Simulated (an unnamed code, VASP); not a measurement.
# Hf (linear Hf chain) in two plane-wave programs

One calculation is typed for both programs; each brings its own data sets. How far apart do they land? The structure shown is the end of the unnamed-code relaxation below.

Main program and level: unnamed code; plane waves, with VASP 6.6.1 beside it; PBE, RPBE and r2SCAN.

## 1. The starting structure

The cell holds 1 atom: 1 Hf. Its edges and angles: a = 7.500 Å, b = 7.500 Å, c = 2.600 Å, α = 90.0°, β = 90.0°, γ = 90.0°. Vacuum lies along a and b. The structure's axis is c.

## 2. The unnamed code: relaxation, PBE

The unnamed code runs on its default PAW (the set named soft_2) files.

This run makes the geometry at which the two programs are then compared.

input.yaml

```yaml
crystal:
  lattice:
    - [7.5, 0.0, 0.0]
    - [0.0, 7.5, 0.0]
    - [0.0, 0.0, 3.255]
  atoms:
    - { symbol: Hf, position: [0.5, 0.5, 0.0] }
kpoints:
  mp_grid: { grid: [1, 1, 25] }
scf:
  occupations: { method: fermi_dirac, width: 0.05 }
hamiltonian:
  xc: pbe
relax:
  cell: { fix: [a, b, alpha, beta, gamma] }
  max_steps: 60
```

Command:

```bash
$ dft run input.yaml --threads 4 --pin off --max-ram 8192MiB --backend cpu --events-out ev --progress --plain --runs-dir out
```

Numbers of over 12 decimals in the logs are rounded to 6 here.

The log of the run:

```text
Engine: dft, aarch64-unknown-linux-gnu
Pseudopotentials: kind: paw
Pseudopotential: Hf, paw, valence charge 26, recommended cutoff 420 eV (normal), Hf.paw
Functional definition: PBE
  parameter kappa = 0.804
  parameter beta = 0.066725
  exchange = pbe_x(kappa = kappa, mu = beta*pi^2/3)
  correlation = pbe_c(beta = beta)
Crystal: 1 atoms, lattice volume = 183.094 Å³
Basis set: ecut = 420 eV, 3587 PW (Γ), exchange–correlation on 108×108×48 points (8 copies of the dense FFT grid, shifted against one another)
Bands: 17, of which v1, the nominal top of the filled ones, is band 13 counted from 1 (12 counted from 0)
Symmetry: 16 space group operations
Space group: P4/mmm (ITA 123), of the structure as read, at distance tolerance 5.7e-5 Å
k-points: 13 of 25
Non-local potential: Hf, projectors of the file, l = 0: 3, l = 1: 2, l = 2: 2, l = 3: 3
PAW form: soft (Blöchl's): semilocal exchange-correlation on the pseudo side does not see the compensation charge
PAW one-centre angular grid: Hf, 590 points (default); XC on 64 Gauss nodes
Initial density: superposition of atomic densities (neutral atoms: chi_scale 0, normalization atom), corrected by the library's trained network
Initial wavefunctions: pseudopotential atomic-orbital guess
Functional: x = pbe(κ = 0.804, μ = 0.219515), c = pbe(β = 0.066725)
SCF iter   1: F=—  HF=-15716.408181 eV  |F-HF|=—  |Δ(HF+E_count)|=         —  Δρ=4.28e-3  dr2=2.13e-2  ethr=1.77e-3  ⟨swp⟩=4.6  Hψ=919  notcnv=0
preconditioner: auto → LDOS  [insulator: Δε(μ)=0.153 eV  Ē_g=11.384 eV  σ=0.050 eV  W_gap=0.59  n_scr=22 (ndim 8)  ℏωp=11.6 eV  f_vac=0.644  D(μ)=3.76/eV (n_scr^D=20)  ε∞_Penn≈2.0  β→1.0]
SCF iter   2: F=—  HF=-15716.407751 eV  |F-HF|=—  |Δ(HF+E_count)|=   4.29e-4  Δρ=1.01e-3  dr2=3.34e-3  ethr=8.19e-5  ⟨swp⟩=2.9  Hψ=543  notcnv=0
SCF iter   3: F=—  HF=-15716.408552 eV  |F-HF|=—  |Δ(HF+E_count)|=   8.00e-4  Δρ=7.23e-4  dr2=9.49e-4  ethr=1.28e-5  ⟨swp⟩=2.0  Hψ=405  notcnv=0
SCF iter   4: F=—  HF=-15716.408028 eV  |F-HF|=—  |Δ(HF+E_count)|=   5.23e-4  Δρ=2.99e-4  dr2=1.86e-4  ethr=3.65e-6  ⟨swp⟩=2.1  Hψ=405  notcnv=0
SCF iter   5: F=—  HF=-15716.408002 eV  |F-HF|=—  |Δ(HF+E_count)|=   2.60e-5  Δρ=1.02e-4  dr2=3.82e-5  ethr=7.15e-7  ⟨swp⟩=2.0  Hψ=392  notcnv=0
SCF iter   6: F=—  HF=-15716.408038 eV  |F-HF|=—  |Δ(HF+E_count)|=   3.53e-5  Δρ=2.31e-5  dr2=1.55e-6  ethr=1.47e-7  ⟨swp⟩=3.0  Hψ=374  notcnv=0
SCF iter   7: F=—  HF=-15716.408040 eV  |F-HF|=—  |Δ(HF+E_count)|=   2.10e-6  Δρ=8.22e-6  dr2=2.66e-7  ethr=5.97e-9  ⟨swp⟩=2.0  Hψ=380  notcnv=0
SCF iter   8: F=-15716.408040 eV  HF=-15716.408040 eV  |F-HF|=1.57e-8  |Δ(HF+E_count)|=   8.13e-9  Δρ=2.91e-6  dr2=1.65e-8  ethr=3.85e-10  ⟨swp⟩=4.8  Hψ=797  notcnv=0
SCF 1 converged in 8 iterations: F = -15716.408040 eV  dr2 = 1.65e-8
  greatest PAW one-centre occupation: 0.999 electrons in one spin orbital (limit 2), on the Hf atom at site 0 (counted from 0), in its partial waves of l = 0
relax step   1: F+E_penalty+E_count = -15716.40803987 eV  Δ(F+E_penalty+E_count) = +0.000e0 eV  max|allowed force component| = 0.000e0 eV/Å  Δτ_max = 0.0000 Å  P = -1.608 GPa  Ω = 183.094 Å³  fix = [a, b, alpha, beta, gamma]  reactions: a -0.335, b -0.335 GPa  (8 SCF iters, dr2 threshold 1.00e-7 eV, accepted)
[...]
relax step   5: F+E_penalty+E_count = -15717.17644788 eV  Δ(F+E_penalty+E_count) = -8.471e-2 eV  max|allowed force component| = 0.000e0 eV/Å  Δτ_max = 0.0000 Å  P = -0.335 GPa  Ω = 147.162 Å³  energy of the carried Pulay correction = +1.719e-3 eV  fix = [a, b, alpha, beta, gamma]  reactions: a -0.368, b -0.368 GPa  (8 SCF iters, dr2 threshold 1.00e-7 eV, accepted)
[...]
relax step   6: F+E_penalty+E_count = -15717.17720504 eV  Δ(F+E_penalty+E_count) = -7.572e-4 eV  max|allowed force component| = 0.000e0 eV/Å  Δτ_max = 0.0000 Å  P = -0.272 GPa  Ω = 146.494 Å³  energy of the carried Pulay correction = +1.753e-3 eV  fix = [a, b, alpha, beta, gamma]  reactions: a -0.371, b -0.371 GPa  (7 SCF iters, dr2 threshold 1.00e-7 eV, accepted)
[...]
relax step   7: F+E_penalty+E_count = -15717.17727657 eV  Δ(F+E_penalty+E_count) = -7.152e-5 eV  max|allowed force component| = 0.000e0 eV/Å  Δτ_max = 0.0000 Å  P = -0.246 GPa  Ω = 146.229 Å³  energy of the carried Pulay correction = +1.767e-3 eV  fix = [a, b, alpha, beta, gamma]  reactions: a -0.372, b -0.372 GPa  (6 SCF iters, dr2 threshold 1.44e-8 eV, accepted)
[...]
relax step   8: F+E_penalty+E_count = -15717.17641908 eV  Δ(F+E_penalty+E_count) = +8.575e-4 eV  max|allowed force component| = 0.000e0 eV/Å  Δτ_max = 0.0000 Å  P = -0.249 GPa  Ω = 146.229 Å³  fix = [a, b, alpha, beta, gamma]  reactions: a -0.375, b -0.375 GPa  stress off target by 8.19e-4 GPa on what of the cell is left free  SCF on the basis re-selected at this cell (its energy is not comparable with the rows above)  (8 SCF iters)
basis re-selected at this cell: Δ(F+E_penalty+E_count) = +8.575e-4 eV, ΔP = -0.004 GPa vs the last step (what re-selecting the basis moved, of the pressure what is left beyond the Pulay correction that the steps carried, after the strain that the cell walked since its last selection, with what the two solves' SCF thresholds leave and, on support functions, any second-order correction that the steps lacked; it is no measure of the basis error at this ecutwfc). The dense FFT grid was sized anew with the basis: this SCF ran on 54×54×18 points, the steps before it on 54×54×24, so part of this shift can come from that change (see relax.cell in the input reference). [rest of the remark cut]
SCF converged after 8 iterations
Free energy (F): -15717.176419 eV
Harris-Foulkes:  -15717.176419 eV  (|F-HF|=1.46e-11)
Internal energy: -15717.151433 eV  (E = F + TS)
E sigma→0 (E₀):  -15717.163926 eV
Entropy (-TS):   -0.024986 eV (-24.986 meV/atom)
Fermi energy:    0.394791 eV
--- Per-component energies (eV) ---
  E_band       = -483.930694
  E_kinetic    = 425.897408
  E_local      = -11774.053212  (includes V_loc(G=0)·N_el)
  E_nonlocal   = -1244.502243
  E_hartree    = 5475.040108
  E_xc         = -297.832901
  E_vxc        = -263.010207  (∫ρ·V_xc dr)
  E_paw        = -6927.757889  (= ΣΔE_a)
  E_vpaw       = 1421.657265  (= ΣTr[D̂ρ^β])
  E_aug_tail   = -0.000001  (compensation charges beyond the density's cutoff)
  E_ewald      = -1373.942703
  E_smearing   = -0.024986  (= −TS)
  E_closure    = 0.000000  (closes the sum)
  Σ components = -15717.176419   (vs F -15717.176419, Δ=0.00e0)
--- Forces (eV/Å), atoms counted from 1 ---
  atom   1  Hf     0.00000000    -0.00000000    -0.00000000
  max |Σ_I F_I| component: 2.52e-29 eV/Å
--- Stress (GPa, compression-positive) ---
       -0.374611      -0.000000       0.000000
       -0.000000      -0.374611       0.000000
        0.000000       0.000000       0.000819
  P = ⅓ Tr σ = -0.2495 GPa (-2.495 kbar)
--- Relaxed structure (7 steps of the walk, 7 accepted, 1 SCFs on fresh bases) ---
  F+E_penalty+E_count = -15717.17641908 eV   max|allowed force component| = 0.000e0 eV/Å   (the final SCF, on the basis selected at the relaxed cell)
  cell:  # Å, volume = 146.2288 Å³
    - [7.5, 0.0, 0.0]
    - [0.0, 7.5, 0.0]
    - [0.0, 0.0, 2.599622]
  atoms:
    - { symbol: Hf, position: [0.5, 0.5, 0.0] }
```

Wall time 6.2 s (4 threads of Arm Neoverse V2, shared host).

Reading the cycles: dr2 is the Hartree energy of the density residual (eV), the measure of convergence; HF is the Harris–Foulkes estimate of the energy, which meets the free energy F at convergence.

## 3. VASP: single point, PBE

The same cell, functional, mesh and smearing now go to VASP, with its own data sets.

Lines of VASP's logs that name or quote its potential files are left out.

INCAR

```
SYSTEM = Hf
PREC = Accurate
ENCUT = 500
EDIFF = 1E-06
NELM = 120
ISMEAR = -1
SIGMA = 0.05
LREAL = .FALSE.
ALGO = Normal
GGA = PE
NBANDS = 11
LASPH = .TRUE.
LORBIT = 11
LWAVE = .FALSE.
LCHARG = .FALSE.
ISIF = 2
GGA_COMPAT = .FALSE.
KPAR = 2
```

POSCAR

```
Hf
1.0
    7.5000000000      0.0000000000      0.0000000000
    0.0000000000      7.5000000000      0.0000000000
    0.0000000000      0.0000000000      2.5996224835
Hf
1
Direct
    0.5000000000      0.5000000000      0.0000000000
```

KPOINTS

```
Automatic mesh
0
Gamma
1 1 25
0 0 0
```

Potentials, in the order of the species: Hf_pv (PBE family, release 64).

Command:

```bash
$ mpirun -np 2 vasp_std
```

The log of the run:

```text
[banner, memory and clock lines left out]
running    2 mpi-ranks, on    1 nodes
 distrk:  each k-point on    1 cores,    2 groups
 distr:  one band on    1 cores,    1 groups

 POSCAR found type information on POSCAR Hf
 POSCAR found :  1 types and       1 ions
 LDA part: xc-table for (Slater+PW92), standard interpolation
 POSCAR, INCAR and KPOINTS ok, starting setup
 FFT: planning ... GRIDC
 FFT: planning ... GRID_SOFT
 FFT: planning ... GRID
 WAVECAR not read
 entering main loop
       N       E                     dE             d eps       ncg     rms          rms(c)
DAV:   1     0.950725474195E+01    0.95073E+01   -0.49724E+03   390   0.612E+02
DAV:   2    -0.502632977981E+01   -0.14534E+02   -0.12619E+02   471   0.846E+01
DAV:   3    -0.640963092967E+01   -0.13833E+01   -0.12868E+01   364   0.143E+01
DAV:   4    -0.643168202926E+01   -0.22051E-01   -0.22009E-01   352   0.207E+00
DAV:   5    -0.643234741694E+01   -0.66539E-03   -0.66524E-03   404   0.314E-01    0.209E+01
DAV:   6    -0.591517978115E+01    0.51717E+00   -0.34190E-01   338   0.337E+00    0.107E+01
DAV:   7    -0.574060454750E+01    0.17458E+00   -0.36404E-01   362   0.379E+00    0.156E+00
DAV:   8    -0.573427562381E+01    0.63289E-02   -0.31559E-02   349   0.113E+00    0.115E+00
DAV:   9    -0.573560928828E+01   -0.13337E-02   -0.44615E-03   415   0.468E-01    0.316E-01
DAV:  10    -0.573479746634E+01    0.81182E-03   -0.35827E-03   319   0.339E-01    0.240E-01
DAV:  11    -0.573503886702E+01   -0.24140E-03   -0.46705E-04   326   0.151E-01    0.390E-02
DAV:  12    -0.573517430553E+01   -0.13544E-03   -0.59973E-05   319   0.414E-02    0.671E-02
DAV:  13    -0.573530439719E+01   -0.13009E-03   -0.15245E-04   308   0.496E-02    0.934E-03
DAV:  14    -0.573534000717E+01   -0.35610E-04   -0.26679E-05   298   0.208E-02    0.802E-03
DAV:  15    -0.573534527089E+01   -0.52637E-05   -0.49336E-06   304   0.909E-03    0.335E-03
DAV:  16    -0.573534594993E+01   -0.67904E-06   -0.48690E-07   252   0.301E-03
   1 F= -.57353459E+01 E0= -.57228354E+01  d E =-.250211E-01
```

Parts of OUTCAR (step 3):

```text
ion  position               nearest neighbor table
   1  0.500  0.500  0.000-

  LATTYP: Found a simple tetragonal cell.
 ALAT       =     7.5000000000
 C/A-ratio  =     0.3466163311

 Subroutine GETGRP returns: Found 16 space group operations
 (whereof 16 operations were pure point group operations)

The static configuration has the point symmetry D_4h.

 Found     13 irreducible k-points:

   k-points           NKPTS =     13   k-points in BZ     NKDIM =     13   number of bands    NBANDS=     11

   dimension x,y,z NGX =    56 NGY =   56 NGZ =   20
   dimension x,y,z NGXF=   112 NGYF=  112 NGZF=   40

   ENCUT  =  500.0 eV  36.75 Ry    6.06 a.u.  13.67 13.67  4.74*2*pi/ulx,y,z

   NELECT =      10.0000    total number of electrons

 k-points in reciprocal lattice and weights: Automatic mesh
   0.00000000  0.00000000  0.00000000       0.040
   0.00000000  0.00000000  0.04000000       0.080
   0.00000000  0.00000000  0.08000000       0.080
   0.00000000  0.00000000  0.12000000       0.080
   0.00000000  0.00000000  0.16000000       0.080
   0.00000000  0.00000000  0.20000000       0.080
   0.00000000  0.00000000  0.24000000       0.080
   0.00000000  0.00000000  0.28000000       0.080
   0.00000000  0.00000000  0.32000000       0.080
   0.00000000  0.00000000  0.36000000       0.080
   0.00000000  0.00000000  0.40000000       0.080
   0.00000000  0.00000000  0.44000000       0.080
   0.00000000  0.00000000  0.48000000       0.080

 average (electrostatic) potential at core
       1 -44.9180

 E-fermi :  -1.9022

 k-point     1 :       0.0000    0.0000    0.0000
  band No.  band energies     occupation
    ...
      2     -33.5364      2.00000
      3     -31.6469      2.00000
      4      -5.7931      2.00000
      5      -2.9194      2.00000
      6      -1.8993      0.97027
      7      -1.7549      0.09978
      8      -0.7578      0.00000
      9      -0.7578      0.00000
     10       1.2187      0.00000
     11       2.5550      0.00000

 k-point     2 :       0.0000    0.0000    0.0400
  band No.  band energies     occupation
    ...
      2     -33.5322      2.00000
      3     -31.6864      2.00000
      4      -5.7052      2.00000
      5      -2.8557      2.00000
      6      -1.8735      0.72069
      7      -1.7302      0.06204
      8      -0.7658      0.00000
      9      -0.7658      0.00000
     10       1.2520      0.00000
     11       2.5850      0.00000

 k-point     3 :       0.0000    0.0000    0.0800
  band No.  band energies     occupation
      1     -33.5199      2.00000
      2     -33.5199      2.00000
      3     -31.8012      2.00000
      4      -5.4520      2.00000
      5      -2.6596      2.00000
      6      -1.7970      0.21718
      7      -1.6565      0.01457
      8      -0.7983      0.00000
      9      -0.7983      0.00000
     10       1.3518      0.00000
    ...

  Total       -0.3448252     -0.3448252     -0.1776085     -0.0000000      0.0000000     -0.0000000
  in kB       -3.7781288     -3.7781288     -1.9459942     -0.0000000      0.0000000     -0.0000000
  external PRESSURE =      -3.1674173 kB  Pullay stress =       0.0000000 kB

  energy-cutoff  :      500.00
  volume of cell :      146.23
      direct lattice vectors                 reciprocal lattice vectors
     7.500000000  0.000000000  0.000000000     0.133333333  0.000000000  0.000000000
     0.000000000  7.500000000  0.000000000     0.000000000  0.133333333  0.000000000
     0.000000000  0.000000000  2.599622484     0.000000000  0.000000000  0.384671238

 POSITION                                       TOTAL-FORCE (eV/Angst)
 -----------------------------------------------------------------------------------
      3.75000      3.75000      0.00000         0.000000      0.000000      0.000000
 -----------------------------------------------------------------------------------
    total drift:                                0.000000      0.000000      0.000000

  FREE ENERGIE OF THE ION-ELECTRON SYSTEM (eV)
  ---------------------------------------------------
  free  energy   TOTEN  =        -5.7353459499 eV

  energy  without entropy=       -5.7103248858  energy(sigma->0) =       -5.72283542

 total charge
# of ion       s       p       d       tot
------------------------------------------
    1        0.453   6.069   1.723   8.245

[... 3 further parts left out ...]
```

## 4. Comparison

Known differences besides the potentials themselves: the data sets hold 26 valence electrons in the unnamed code (on its default PAW (the set named soft_2) files) and 10 in VASP; the cutoff is 420 eV in the unnamed code and 500 eV in VASP; the unnamed code's pressure holds a Pulay correction, VASP's none. Total energies have different zeros and are not compared.

Compared:

| quantity | unnamed code | VASP | difference |
| --- | --- | --- | --- |
| pressure (GPa) | -0.25 | -0.32 | +0.07 |

## 5. The unnamed code: relaxation, RPBE

This run makes the geometry at which the two programs are then compared. The cell compared in this pair holds 148.14 Å³, against 146.23 Å³ for the pair before.

The structure compared here is the end of the unnamed-code relaxation.

input.yaml, the sections that differ from step 2:

```yaml
crystal:
  lattice:
    - [7.5, 0.0, 0.0]
    - [0.0, 7.5, 0.0]
    - [0.0, 0.0, 3.255]
  atoms:
    - { symbol: Hf, position: [0.5, 0.5, 0.0], spin: 1.0 }
magnetization:
  spin_polarized: true
hamiltonian:
  xc: rpbe
# kpoints, scf, relax: as in step 2
```

Command:

```bash
$ dft run input.yaml --threads 4 --pin off --max-ram 8192MiB --backend cpu --events-out ev --progress --plain --runs-dir out
```

The log of the run:

```text
[...]
Crystal: 1 atoms, lattice volume = 183.094 Å³
Basis set: ecut = 420 eV, 3587 PW (Γ), exchange–correlation on 108×108×48 points (8 copies of the dense FFT grid, shifted against one another)
Bands: 18, of which v1, the nominal top of the filled ones, is band 13 counted from 1 (12 counted from 0)
Symmetry: 16 space group operations
[...]
-0.344526       0.000000       0.000000
        0.000000      -0.344526       0.000000
        0.000000       0.000000       0.001311
  P = ⅓ Tr σ = -0.2292 GPa (-2.292 kbar)
--- Relaxed structure (6 steps of the walk, 6 accepted, 1 SCFs on fresh bases) ---
[...]
cell:  # Å, volume = 148.1369 Å³
    - [7.5, 0.0, 0.0]
    - [0.0, 7.5, 0.0]
    - [0.0, 0.0, 2.633545]
  atoms:
    - { symbol: Hf, position: [0.5, 0.5, 0.0] }
[key lines of the parts left out:]
SCF converged after 8 iterations
Magnetization: -0.1595 μB (12.9203 up, 13.0797 down)
Free energy (F): -15729.819864 eV
Fermi energy:    0.453043 eV
```

Run time: 21 s. Hardware: 4 threads of Arm Neoverse V2, shared host.

## 6. VASP: single point, RPBE

The same cell, functional, mesh and smearing now go to VASP, with its own data sets.

Changes to INCAR since step 3:

```diff
@@ -4,3 +4,3 @@
 EDIFF = 1E-06
-NELM = 120
+NELM = 200
 ISMEAR = -1
@@ -9,5 +9,8 @@
 ALGO = Normal
-GGA = PE
-NBANDS = 11
+GGA = RP
+NBANDS = 12
+ISPIN = 2
+MAGMOM = -0.06
 LASPH = .TRUE.
+LMAXMIX = 4
 LORBIT = 11
```

Changes to POSCAR since step 3:

```diff
@@ -4,3 +4,3 @@
     0.0000000000      7.5000000000      0.0000000000
-    0.0000000000      0.0000000000      2.5996224835
+    0.0000000000      0.0000000000      2.6335452273
 Hf
```

KPOINTS is that of step 3.

Command:

```bash
$ mpirun -np 2 vasp_std
```

The log of the run:

```text
[banner, memory and clock lines left out]
running    2 mpi-ranks, on    1 nodes
[...]
|                                                                             |
|               ----> ADVICE to this user running VASP <----                  |
|                                                                             |
|     You enforced a specific xc type in the INCAR file but a different       |
|     [... a line on the potential file left out ...]
|     I HOPE YOU KNOW WHAT YOU ARE DOING!                                     |
|                                                                             |

 LDA part: xc-table for (Slater+PW92), standard interpolation
 POSCAR, INCAR and KPOINTS ok, starting setup
[...]
entering main loop
       N       E                     dE             d eps       ncg     rms          rms(c)
DAV:   1     0.108486004966E+02    0.10849E+02   -0.47699E+03   832   0.534E+02
DAV:   2    -0.491168517269E+01   -0.15760E+02   -0.13725E+02  1032   0.876E+01
DAV:   3    -0.612870897153E+01   -0.12170E+01   -0.11062E+01   840   0.133E+01
DAV:   4    -0.614801617923E+01   -0.19307E-01   -0.19263E-01   768   0.196E+00
[...]
DAV:  21    -0.553363120359E+01   -0.84575E-05   -0.46026E-05   624   0.362E-02    0.437E-03
DAV:  22    -0.553362593418E+01    0.52694E-05   -0.10527E-05   624   0.169E-02    0.279E-03
DAV:  23    -0.553362503577E+01    0.89841E-06   -0.61431E-06   624   0.141E-02
   1 F= -.55336250E+01 E0= -.55220250E+01  d E =-.232001E-01  mag=    -0.0001
```

From OUTCAR (step 6):

```text
  Total       -0.3187071     -0.3187071     -0.1258611      0.0000000      0.0000000      0.0000000
  in kB       -3.4469823     -3.4469823     -1.3612528      0.0000000      0.0000000      0.0000000
  external PRESSURE =      -2.7517391 kB  Pullay stress =       0.0000000 kB

  FREE ENERGIE OF THE ION-ELECTRON SYSTEM (eV)
  ---------------------------------------------------
  free  energy   TOTEN  =        -5.5336250358 eV

  energy  without entropy=       -5.5104249274  energy(sigma->0) =       -5.52202498

 magnetization (x)
# of ion       s       p       d       tot
------------------------------------------
    1        0.000   0.000   0.000   0.000

[... 1 part as in an earlier step ...]

[... 3 further parts left out ...]
[key lines of the parts left out:]
E-fermi :  -1.7908
```

(Part 1 of 2 ends here.)

[Lines on the potential files, build, host, timing and source positions are cut from VASP's logs without a mark.]

[Logs are printed without paths, hosts, clocks, repeated set-up lines and the standing remarks that a program may print on its own settings, such as how far it seeks lower states.]

[Hosts, paths, dates, database ids (printed as entryN), source tags and the programs' standing remarks are cut or masked in the printed files.]

[VASP runs that did not converge can be left out without a line of their own.]
